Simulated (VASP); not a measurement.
# HoSe (F-43m) in VASP: notebook

Runs on HoSe. Level: LDA+U. Tasks: single point.

Program: VASP 6.6.1. These are calculated values, not measurements. Logs are shortened: lines on timing, memory, paths and dates and some standing lists are left out, and cuts for length are marked.

**1. The cell of the first run**

The structure is cubic, space group F-43m (No. 216). Conventional cell: a = 6.296 Å, b = 6.296 Å, c = 6.296 Å, α = 90.00°, β = 90.00°, γ = 90.00°. Ho (site symmetry -43m) has 4 Se at 2.73 Å within 3.6 Å. Within 3.6 Å of Se (site symmetry -43m) lie 4 Ho at 2.73 Å.

**2. Single point, LDA+U, collinear spin, ferromagnetic start**

File INCAR:

```
SYSTEM = HoSe
PREC = Accurate
ENCUT = 600
EDIFF = 1E-6
ISMEAR = 0
SIGMA = 0.05
LREAL = .FALSE.
LASPH = .TRUE.
NELM = 200
ALGO = Normal
ISIF = 2
LWAVE = .FALSE.
LCHARG = .TRUE.
ISPIN = 2
MAGMOM = 4 0
LORBIT = 11
LMAXMIX = 6
LDAU = .TRUE.
LDAUTYPE = 1
LDAUL = 3 -1
LDAUU = 2 0
LDAUJ = 0.7 0
LDAUPRINT = 1
GGA = CA
LELF = .TRUE.
LVHAR = .TRUE.
NBANDS = 24
GGA_COMPAT = .FALSE.
```

File KPOINTS:

```
Automatic mesh
0
G
  5 5 5
  0 0 0
```

File POSCAR:

```
HoSe
1.0
    0.0000000000      3.1478005300      3.1478005300
    3.1478005300      0.0000000000      3.1478005300
    3.1478005300      3.1478005300      0.0000000000
Ho Se
1 1
Direct
    0.0000000000      0.0000000000      0.0000000000
    0.2500000000      0.2500000000      0.2500000000
```

Potentials or basis: VASP PAW PBE potentials, release 64 (Ho, Se).

On the command line:

```bash
> cat potpaw_PBE.64/Ho/POTCAR potpaw_PBE.64/Se/POTCAR > POTCAR
> mpirun -np 1 vasp_std > vasp.out
```

OUTCAR:

```text
SYSTEM = HoSe
   PREC = Accurate
   ENCUT = 600
   EDIFF = 1E-6
   ISMEAR = 0
   LREAL = .FALSE.
   LASPH = .TRUE.
   NELM = 200
   ISIF = 2
   ISPIN = 2
   LORBIT = 11
   GGA = CA

 ion  position               nearest neighbor table
   1  0.000  0.000  0.000-   2 2.73   2 2.73   2 2.73   2 2.73
   2  0.250  0.250  0.250-   1 2.73   1 2.73   1 2.73   1 2.73

  LATTYP: Found a face centered cubic cell.
 ALAT       =     6.2956010600

  Lattice vectors:

 A1 = (   0.0000000000,   3.1478005300,   3.1478005300)
 A2 = (   3.1478005300,   0.0000000000,   3.1478005300)
 A3 = (   3.1478005300,   3.1478005300,   0.0000000000)

Analysis of symmetry for initial positions (statically):
=====================================================================
 Subroutine PRICEL returns:
 Original cell was already a primitive cell.

 Routine SETGRP: Setting up the symmetry group for a
 face centered cubic supercell.

 Subroutine GETGRP returns: Found 24 space group operations
 (whereof 24 operations were pure point group operations)
 out of a pool of 48 trial point group operations.

The static configuration has the point symmetry T_d .

Analysis of symmetry for dynamics (positions and initial velocities):
=====================================================================
 Subroutine PRICEL returns:
 Original cell was already a primitive cell.

 Routine SETGRP: Setting up the symmetry group for a
 face centered cubic supercell.

 Subroutine GETGRP returns: Found 24 space group operations
 (whereof 24 operations were pure point group operations)
 out of a pool of 48 trial point group operations.

The dynamic configuration has the point symmetry T_d .

Analysis of structural, dynamic, and magnetic symmetry:
=====================================================================
 Subroutine PRICEL returns:
 Original cell was already a primitive cell.

 Routine SETGRP: Setting up the symmetry group for a
 face centered cubic supercell.

 Subroutine GETGRP returns: Found 24 space group operations
 (whereof 24 operations were pure point group operations)
 out of a pool of 48 trial point group operations.

The overall configuration has the point symmetry T_d .

 Subroutine INISYM returns: Found 24 space group operations
 (whereof 24 operations are pure point group operations),
 and found     1 'primitive' translations

----------------------------------------------------------------------------------------

                                     Primitive cell

  volume of cell :      62.3809

  direct lattice vectors                    reciprocal lattice vectors
     0.000000000  3.147800530  3.147800530    -0.158841069  0.158841069  0.158841069
     3.147800530  0.000000000  3.147800530     0.158841069 -0.158841069  0.158841069
[... 108 lines left out ...]
  volume of cell :       62.38
 maximum number of plane-waves:      2097
   NGX = 17   NGY = 17   NGZ = 17

atom =   1  type =  1  l = 3

 onsite density matrix

spin component  1

  0.9886 -0.0000  0.0011 -0.0000  0.0000 -0.0000 -0.0000
 -0.0000  0.9866 -0.0000  0.0000 -0.0000 -0.0000 -0.0000
  0.0011 -0.0000  0.9881 -0.0000 -0.0000  0.0000  0.0000
 -0.0000  0.0000 -0.0000  0.9894 -0.0000  0.0000  0.0000
  0.0000 -0.0000 -0.0000 -0.0000  0.9881 -0.0000 -0.0011
 -0.0000 -0.0000  0.0000  0.0000 -0.0000  0.9873  0.0000
 -0.0000 -0.0000  0.0000  0.0000 -0.0011  0.0000  0.9886

spin component  2

  0.4693 -0.0000 -0.3974  0.0000 -0.0000 -0.0000  0.0000
 -0.0000  0.0073 -0.0000  0.0000 -0.0000 -0.0000 -0.0000
 -0.3974 -0.0000  0.6745 -0.0000  0.0000 -0.0000  0.0000
  0.0000  0.0000 -0.0000  0.1615  0.0000 -0.0000  0.0000
 -0.0000 -0.0000  0.0000  0.0000  0.6745 -0.0000  0.3974
 -0.0000 -0.0000 -0.0000 -0.0000 -0.0000  0.9823  0.0000
  0.0000 -0.0000  0.0000  0.0000  0.3974  0.0000  0.4693

 occupancies and eigenvectors

  o =  0.0073  v =  0.0000  0.0000  0.0000  0.0000  0.0000  0.0000  0.0000  0.0000 -1.0000 -0.0000  0.0000  0.0000 -0.0000  0.0000      0.0000  0.0000  0.0000  0.0000  0.0000  0.0000  0.0000  0.0000  0.0000  0.0000  0.0000  0.0000  0.0000  0.0000
  o =  0.1615  v =  0.0000  0.0000  0.0000  0.0000  0.0000  0.0000  0.0000  0.0000  0.0000 -0.0000  0.1445  0.6059 -0.0000 -0.7823      0.0000  0.0000  0.0000  0.0000  0.0000  0.0000  0.0000  0.0000  0.0000  0.0000  0.0000  0.0000  0.0000  0.0000
  o =  0.1615  v =  0.0000  0.0000  0.0000  0.0000  0.0000  0.0000  0.0000 -0.7906  0.0000 -0.6124  0.0000 -0.0000 -0.0000  0.0000      0.0000  0.0000  0.0000  0.0000  0.0000  0.0000  0.0000  0.0000  0.0000  0.0000  0.0000  0.0000  0.0000  0.0000
  o =  0.1615  v =  0.0000  0.0000  0.0000  0.0000  0.0000  0.0000  0.0000  0.0000  0.0000 -0.0000 -0.9895  0.0885 -0.0000 -0.1142      0.0000  0.0000  0.0000  0.0000  0.0000  0.0000  0.0000  0.0000  0.0000  0.0000  0.0000  0.0000  0.0000  0.0000
  o =  0.9823  v =  0.0000  0.0000  0.0000  0.0000  0.0000  0.0000  0.0000  0.0000 -0.0000  0.0000 -0.0000  0.1235  0.9877  0.0957      0.0000  0.0000  0.0000  0.0000  0.0000  0.0000  0.0000  0.0000  0.0000  0.0000  0.0000  0.0000  0.0000  0.0000
  o =  0.9823  v =  0.0000  0.0000  0.0000  0.0000  0.0000  0.0000  0.0000  0.0000  0.0000 -0.0000 -0.0000  0.7809 -0.1562  0.6049      0.0000  0.0000  0.0000  0.0000  0.0000  0.0000  0.0000  0.0000  0.0000  0.0000  0.0000  0.0000  0.0000  0.0000
  o =  0.9823  v =  0.0000  0.0000  0.0000  0.0000  0.0000  0.0000  0.0000  0.6124  0.0000 -0.7906  0.0000 -0.0000 -0.0000  0.0000      0.0000  0.0000  0.0000  0.0000  0.0000  0.0000  0.0000  0.0000  0.0000  0.0000  0.0000  0.0000  0.0000  0.0000
  o =  0.9866  v =  0.0000 -1.0000 -0.0000  0.0000  0.0000 -0.0000  0.0000  0.0000  0.0000  0.0000  0.0000  0.0000  0.0000  0.0000      0.0000  0.0000  0.0000  0.0000  0.0000  0.0000  0.0000  0.0000  0.0000  0.0000  0.0000  0.0000  0.0000  0.0000
  o =  0.9873  v =  0.0000 -0.0000  0.0000  0.0000 -0.7906  0.0027 -0.6124  0.0000  0.0000  0.0000  0.0000  0.0000  0.0000  0.0000      0.0000  0.0000  0.0000  0.0000  0.0000  0.0000  0.0000  0.0000  0.0000  0.0000  0.0000  0.0000  0.0000  0.0000
  o =  0.9873  v =  0.6124  0.0000 -0.7906  0.0000 -0.0000  0.0000  0.0000  0.0000  0.0000  0.0000  0.0000  0.0000  0.0000  0.0000      0.0000  0.0000  0.0000  0.0000  0.0000  0.0000  0.0000  0.0000  0.0000  0.0000  0.0000  0.0000  0.0000  0.0000
  o =  0.9873  v =  0.0000 -0.0000  0.0000 -0.0000  0.0021  1.0000  0.0016  0.0000  0.0000  0.0000  0.0000  0.0000  0.0000  0.0000      0.0000  0.0000  0.0000  0.0000  0.0000  0.0000  0.0000  0.0000  0.0000  0.0000  0.0000  0.0000  0.0000  0.0000
  o =  0.9894  v =  0.0000 -0.0000 -0.0000 -0.2209  0.5972 -0.0000 -0.7710  0.0000  0.0000  0.0000  0.0000  0.0000  0.0000  0.0000      0.0000  0.0000  0.0000  0.0000  0.0000  0.0000  0.0000  0.0000  0.0000  0.0000  0.0000  0.0000  0.0000  0.0000
  o =  0.9894  v =  0.0000  0.0000  0.0000  0.9753  0.1353 -0.0000 -0.1746  0.0000  0.0000  0.0000  0.0000  0.0000  0.0000  0.0000      0.0000  0.0000  0.0000  0.0000  0.0000  0.0000  0.0000  0.0000  0.0000  0.0000  0.0000  0.0000  0.0000  0.0000
  o =  0.9894  v = -0.7906  0.0000 -0.6124  0.0000 -0.0000  0.0000  0.0000  0.0000  0.0000  0.0000  0.0000  0.0000  0.0000  0.0000      0.0000  0.0000  0.0000  0.0000  0.0000  0.0000  0.0000  0.0000  0.0000  0.0000  0.0000  0.0000  0.0000  0.0000

 number of electron      26.9999996 magnetization       3.6887050

 Free energy of the ion-electron system (eV)
  ---------------------------------------------------
  ext. energy  EPLUGINS =         0.00000000
  ---------------------------------------------------
  free energy    TOTEN  =       -13.85057868 eV

  energy without entropy =      -13.83593103  energy(sigma->0) =      -13.84325485

 E-fermi :   2.9936     XC(G=0):  -9.3163

 val. band max:        2.9901042987   @ k =   0.4000   0.2000   0.0000
 cond. band min:       3.0065560399   @ k =  -0.2000   0.2000   0.0000
 fundamental gap:      0.0164517412
 Fermi energy:         2.9936130038

 spin component 1

 k-point     1 :       0.0000    0.0000    0.0000
  band No.  band energies     occupation
      1     -45.6049      1.00000
      2     -20.8191      1.00000
      3     -20.8191      1.00000
      4     -20.8191      1.00000
      5     -11.3014      1.00000
      6      -1.6478      1.00000
[... 259 lines left out ...]
     23      10.5346      0.00000
     24      11.4840      0.00000
 Fermi energy:         2.9936130038

 spin component 2

 k-point     1 :       0.0000    0.0000    0.0000
  band No.  band energies     occupation
      1     -44.1711      1.00000
      2     -19.7770      1.00000
      3     -19.7770      1.00000
      4     -19.7770      1.00000
      5     -11.2712      1.00000
      6      -1.1404      1.00000
[... 259 lines left out ...]
     23      10.8681      0.00000
     24      11.7320      0.00000

------------------------ aborting loop because EDIFF is reached ----------------------------------------

  FORCE on cell =-STRESS in cart. coord.  units (eV):
  Direction    XX          YY          ZZ          XY          YZ          ZX
  --------------------------------------------------------------------------------------
  -------------------------------------------------------------------------------------
  Total        0.4869919      0.4869919      0.4869919      0.0000000      0.0000000      0.0000000
  in kB       12.5077949     12.5077949     12.5077949      0.0000000      0.0000000      0.0000000
  external PRESSURE =      12.5077949 kB  Pullay stress =       0.0000000 kB

 VOLUME and BASIS-vectors are now :
 -----------------------------------------------------------------------------
  energy-cutoff  :      600.00
  volume of cell :       62.38
      direct lattice vectors                 reciprocal lattice vectors
     0.000000000  3.147800530  3.147800530    -0.158841069  0.158841069  0.158841069
     3.147800530  0.000000000  3.147800530     0.158841069 -0.158841069  0.158841069
     3.147800530  3.147800530  0.000000000     0.158841069  0.158841069 -0.158841069

 POSITION                                       TOTAL-FORCE (eV/Angst)
 -----------------------------------------------------------------------------------
      0.00000      0.00000      0.00000         0.000000      0.000000      0.000000
      1.57390      1.57390      1.57390        -0.000000     -0.000000     -0.000000
 -----------------------------------------------------------------------------------
    total drift:                                0.000000      0.000000     -0.000000

  FREE ENERGIE OF THE ION-ELECTRON SYSTEM (eV)
  ---------------------------------------------------
  free  energy   TOTEN  =       -13.8505786806 eV

  energy  without entropy=      -13.8359310269  energy(sigma->0) =      -13.84325485

 total charge

# of ion       s       p       d       f       tot
--------------------------------------------------
    1        2.063   5.732   0.445  10.348  18.587
    2        1.443   2.505   0.024   0.000   3.972
--------------------------------------------------
tot          3.506   8.237   0.469  10.348  22.559

 magnetization (x)

# of ion       s       p       d       f       tot
--------------------------------------------------
    1        0.003  -0.022   0.056   3.476   3.513
    2       -0.002  -0.018   0.004   0.000  -0.016
--------------------------------------------------
tot          0.000  -0.040   0.060   3.476   3.497
```

Wall time 60 s (1 thread of Intel Xeon 8481C, shared host); peak memory 0.21 GiB.

Results:

```
Free energy                                           : -13.8506 eV
Pressure                                              : 1.3 GPa
Net moment                                            : 3.69 μB per cell
Site moments                                          : Ho +3.51; Se -0.02 μB
Valence electrons inside the program's atomic spheres : Ho 18.59; Se 3.97
```

Eigenvalues of the final occupation matrices:
| site | spin | trace | eigenvalues |
| --- | --- | --- | --- |
| site 1 f | 1 | 6.92 | 0.99 0.99 0.99 0.99 0.99 0.99 0.99 |
| site 1 f | 2 | 3.44 | 0.01 0.16 0.16 0.16 0.98 0.98 0.98 |

Caveat: the magnetic or orbital state may not be the lowest; the PAW data sets were made with another functional, which shifts forces and pressure a little; spin-orbit coupling is left out, which moves the levels of the heavy elements. The state reached can hang on the start; a lower one may exist.

**3. Single point, LDA+U, collinear spin, ferromagnetic start**

File INCAR:

```
PREC = Accurate ; ENCUT = 600
EDIFF = 1E-6 ; ISMEAR = 0
SIGMA = 0.05 ; LREAL = False
LASPH = True ; NELM = 200
ALGO = Normal ; ISIF = 2
LWAVE = False ; LCHARG = False
ISPIN = 2 ; MAGMOM = 2 0
LORBIT = 11 ; NUPDOWN = 2.0
LMAXMIX = 6 ; LDAU = True
LDAUTYPE = 1 ; LDAUL = 3 -1
LDAUU = 2 0 ; LDAUJ = 0.7 0
LDAUPRINT = 1 ; GGA = CA
NBANDS = 24 ; GGA_COMPAT = False
```

File KPOINTS:

```
Automatic mesh
0
Gamma
  5 5 5
```

POSCAR is that of step 2.

Potentials or basis: VASP PAW PBE potentials, release 64 (Ho, Se).

On the command line:

```bash
> cat potpaw_PBE.64/Ho/POTCAR potpaw_PBE.64/Se/POTCAR > POTCAR
> mpirun -np 1 vasp_std > vasp.out
```

Wall time 36 s (1 thread of Intel Xeon 8481C, shared host); peak memory 0.21 GiB.

Results (log left out):

```yaml
Free_energy: -12.3015 eV
Pressure: 1.8 GPa
Net_moment: 2.00 μB per cell
Site_moments: Ho +2.26; Se -0.01 μB
Valence_electrons_inside_the_program's_atomic_spheres: Ho 18.64; Se 3.98
```

Eigenvalues of the final occupation matrices:
```csv
site,spin,trace,eigenvalues
site 1 f,1,6.40,0.48 0.98 0.98 0.98 0.99 0.99 0.99
site 1 f,2,4.06,0.07 0.07 0.07 0.92 0.98 0.98 0.98
```

Caveat: the magnetic or orbital state may not be the lowest; the PAW data sets were made with another functional, which shifts forces and pressure a little; spin-orbit coupling is left out, which moves the levels of the heavy elements; the total moment is fixed, so each spin has its own Fermi level and the state may be an excited one. The state reached can hang on the start; a lower one may exist.

**4. Single point, LDA+U, collinear spin, ferromagnetic start**

File INCAR:

```
PREC     = Accurate       # precision mode
ENCUT    = 600            # plane-wave cutoff, eV
EDIFF    = 1E-6           # SCF threshold, eV
ISMEAR   = 0              # smearing method
SIGMA    = 0.05           # smearing width, eV
LREAL    = False          # projectors in reciprocal space
LASPH    = True           # aspherical terms in the spheres
NELM     = 200            # most SCF steps
ALGO     = Normal         # electronic algorithm
ISIF     = 2              # what is computed and relaxed
LWAVE    = False          # write WAVECAR
LCHARG   = False          # write CHGCAR
ISPIN    = 2              # spin polarisation
MAGMOM   = 4 0            # initial moments
LORBIT   = 11             # projections on sites
LMAXMIX  = 6              # l up to which the mixer works
LDAU     = True           # DFT+U
LDAUTYPE = 1            
LDAUL    = 3 -1           # shell
LDAUU    = 2 0            # U, eV
LDAUJ    = 0.7 0        
LDAUPRINT= 1            
GGA      = CA             # functional
NBANDS   = 24             # bands
GGA_COMPAT= False
```

KPOINTS is that of step 3.

POSCAR is that of step 3.

On the command line:

```bash
> cat potpaw_PBE.64/Ho/POTCAR potpaw_PBE.64/Se/POTCAR > POTCAR
> mpirun -np 1 vasp_std > vasp.out
```

It took 77 s on 1 thread of Intel Xeon 8481C, shared host; peak memory 0.21 GiB.

The run converged. Its results:

* Free energy: -13.8506 eV
* Pressure: 1.3 GPa
* Net moment: 3.69 μB per cell
* Site moments: Ho +3.51; Se -0.02 μB
* Valence electrons inside the program's atomic spheres: Ho 18.59; Se 3.97

Levels at points of the mesh, in eV from the Fermi level:
Spin up:
```tsv
k point	band 13	band 14	band 15	band 16	band 17	band 18
(0.00, 0.00, 0.00)	-3.23	-3.23	-3.23	-0.50	1.66	1.66
```
Spin down:
```
           k point  band 9  band 10  band 11  band 12  band 13  band 14  band 15  band 16
(0.00, 0.00, 0.00)   -2.05    -2.05    -2.05    -0.57     0.07     0.07     0.07     1.35
```

Eigenvalues of the final occupation matrices:
```csv
site,spin,trace,eigenvalues
site 1 f,1,6.92,0.99 0.99 0.99 0.99 0.99 0.99 0.99
site 1 f,2,3.44,0.01 0.16 0.16 0.16 0.98 0.98 0.98
```

Caveat: the magnetic or orbital state may not be the lowest; the PAW data sets were made with another functional, which shifts forces and pressure a little; spin-orbit coupling is left out, which moves the levels of the heavy elements. The state reached can hang on the start; a lower one may exist.
